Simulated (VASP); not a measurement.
Input:

```xyz
2
Lattice="0.0000 3.0957 3.0957 3.0957 0.0000 3.0957 3.0957 3.0957 0.0000" Properties=species:S:1:pos:R:3 pbc="T T T"
Cd     6.1913     6.1913     6.1913
Se     1.4478     1.5478     1.5478
```

All values below come from PBE GGA, VASP's PBE PAW potentials (set 64) (plane waves; VASP). Numerical set-up: 480 eV cut-off, 8×8×8 Γ-centred mesh, Gaussian smearing of 0.050 eV, potentials Cd Se.

Task: Predict the energy per atom (σ→0), largest force, band gap (on the k-mesh) with the smallest direct gap where there is one.

Result: 
| Quantity | Value |
|---|---|
| band gap (on the k-mesh) | 0.46 eV |
| smallest direct gap (on the k-mesh) | 0.46 eV |
| energy per atom (σ→0) | -2.739 eV/atom |
| largest force | 0.420 eV/Å |

The compound is CdSe in the zinc blende structure, whereas wurtzite is the usual form. This cell was strained or had an atom moved on purpose.
